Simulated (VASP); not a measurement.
Shape and ions are relaxed at each volume.

Data:

```cif
data_AlB2
_chemical_formula_sum 'Al1 B2'
_space_group_name_H-M_alt 'P 1'
_space_group_IT_number 1
_cell_length_a 2.99543
_cell_length_b 2.99543
_cell_length_c 3.26850
_cell_angle_alpha 90.000
_cell_angle_beta 90.000
_cell_angle_gamma 120.000
loop_
_space_group_symop_operation_xyz
  'x, y, z'
loop_
_atom_site_label
_atom_site_type_symbol
_atom_site_fract_x
_atom_site_fract_y
_atom_site_fract_z
_atom_site_occupancy
Al1 Al 0.00000 0.00000 0.00000 1
B1 B 0.33333 0.66667 0.50000 1
B2 B 0.66667 0.33333 0.50000 1
```

Method: PBE GGA with D3 dispersion (zero damping), VASP's PBE PAW potentials (set 64) (plane waves; VASP). Numerical set-up: 520 eV cut-off, 12×12×9 Γ-centred mesh, first-order Methfessel-Paxton smearing of 0.10 eV, potentials Al B.

Give the energy at these volumes per atom, relative to the lowest: 7.97, 8.22, 8.48, 8.73, 8.98 Å³.

18.7, 4.3, 0.0, 4.4, 15.7 meV/atom. A third-order Birch-Murnaghan fit gives B0 = 179 GPa and B0′ = 5.3.

The compound is AlB2 in the AlB2 type structure. It was relaxed first.
